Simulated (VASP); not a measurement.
Given:

```yaml
crystal:
  lattice:
    - [0.00000, 2.91117, 2.91117]
    - [2.91117, 0.00000, 2.91117]
    - [2.91117, 2.91117, 0.00000]
  atoms:
    - { symbol: Eu, position: [0.00000, 0.00000, 0.00000] }
    - { symbol: S, position: [0.50000, 0.50000, 0.50000] }
```

Computed with SCAN meta-GGA, VASP's PBE PAW potentials (set 64) (plane waves; VASP). Numerical set-up: 520 eV cut-off, 7×7×7 Γ-centred mesh, Gaussian smearing of 0.050 eV, potentials Eu_2 S.

The 4f electrons are frozen in the core of the lanthanide potential, so 4f levels, which can set the real gap, and their magnetism are missing.

Task: Estimate the energy per atom (σ→0).

Result: 
The energy per atom (σ→0) comes out as -28.535 eV/atom.

The compound is EuS in the rock salt structure. It was relaxed first, which changed the volume by -7 %. The start is the result of an earlier pass.
